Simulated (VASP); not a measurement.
Here is a VASP 6.6.1 calculation.

Contents of INCAR:

```
PREC     = Accurate       # precision mode
ENCUT    = 520            # plane-wave cutoff, eV
EDIFF    = 1E-6           # SCF threshold, eV
ISMEAR   = 0              # smearing method
SIGMA    = 0.1            # smearing width, eV
LREAL    = F              # projectors in reciprocal space
LASPH    = T              # aspherical terms in the spheres
NELM     = 60             # most SCF steps
ALGO     = Fast           # electronic algorithm
ISIF     = 2              # what is computed and relaxed
LWAVE    = F              # write WAVECAR
LCHARG   = F              # write CHGCAR
GGA      = PE             # functional
NBANDS   = 18             # bands
```

The input KPOINTS:

```
Automatic mesh
0
Gamma
  14 14 14
```

The input POSCAR:

```
CaLa
1.0
    0.0000000000      3.4815011648      3.4815011648
    3.4815011648      0.0000000000      3.4815011648
    3.4815011648      3.4815011648      0.0000000000
Ca La
1 1
Direct
    0.5000000000      0.5000000000      0.5000000000
    0.0000000000      0.0000000000      0.0000000000
```

Potentials or basis: VASP PAW PBE potentials, release 64 (Ca_sv, La).

The run is started by

```console
$ cat potpaw_PBE.64/Ca_sv/POTCAR potpaw_PBE.64/La/POTCAR > POTCAR
$ mpirun -np 1 vasp_std > vasp.out
```

(1) Predict the pressure.

(2) What does it give for the band gap on the k mesh?

Answers

(1) -0.1 GPa.

(2) none (metal or under the smearing width).

The PBE single point behind this (2 atoms in its input) took 16 min of wall time on one MPI rank of Intel Xeon Platinum 8559C (Emerald Rapids). The host was shared with other jobs, which can slow a run.
